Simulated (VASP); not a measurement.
Here is the system:

```
RbCl
1.0
    0.00000     3.34548     3.34548
    3.34548     0.00000     3.34548
    3.34548     3.34548     0.00000
Rb Cl
1 1
Direct
  0.00000   0.00000   0.00000
  0.50000   0.50000   0.50000
```

Computed with PW91 GGA, VASP's PBE PAW potentials (set 64) (plane waves; VASP). Run with 520 eV cut-off, 8×8×8 Γ-centred mesh, tetrahedra with Blöchl corrections, potentials Rb_sv Cl.

**Question.** Tabulate the total density of states (states/eV per cell) against energy (eV; zero at the valence-band maximum or, without a gap, the Fermi level), at single points picked from a finer energy grid.

**Answer.** 
```csv
E (eV),DOS (states/eV)
-9.97,0.00
-9.61,0.00
-9.37,0.00
-9.01,0.00
-8.77,0.00
-8.41,0.00
-8.05,18.8
-7.81,0.00
-7.45,0.00
-7.21,0.00
-6.85,0.00
-6.49,0.00
-6.25,0.00
-5.89,0.00
-5.65,0.00
-5.29,0.00
-5.05,0.00
-4.69,0.00
-4.33,0.00
-4.09,0.00
-3.73,0.00
-3.49,0.00
-3.13,0.00
-2.77,0.00
-2.53,0.00
-2.17,0.00
-1.93,0.00
-1.57,0.00
-1.21,0.00
-0.97,0.00
-0.61,4.66
-0.37,5.27
-0.01,1.35
0.35,0.00
0.59,0.00
0.95,0.00
1.19,0.00
1.55,0.00
1.91,0.00
2.15,0.00
2.51,0.00
2.75,0.00
3.11,0.00
3.47,0.00
3.71,0.00
4.07,0.00
4.31,0.00
4.67,0.00
4.91,0.00
5.27,0.10
5.63,0.17
5.87,0.23
6.23,0.33
6.47,0.77
6.83,1.26
7.19,2.08
7.43,3.77
```
Only four empty bands were computed, so higher bands are missing and the values in the upper part of the conduction band are lower bounds. The points are too far apart to resolve the narrow bands: peaks can fall between them, and summing the rows doesn't give the number of states in a band.

Within 2 eV below the valence-band maximum the largest weight inside VASP's projection spheres is Cl p.

The compound is RbCl in the rock salt structure. It was relaxed first, which changed the volume by +5 %.
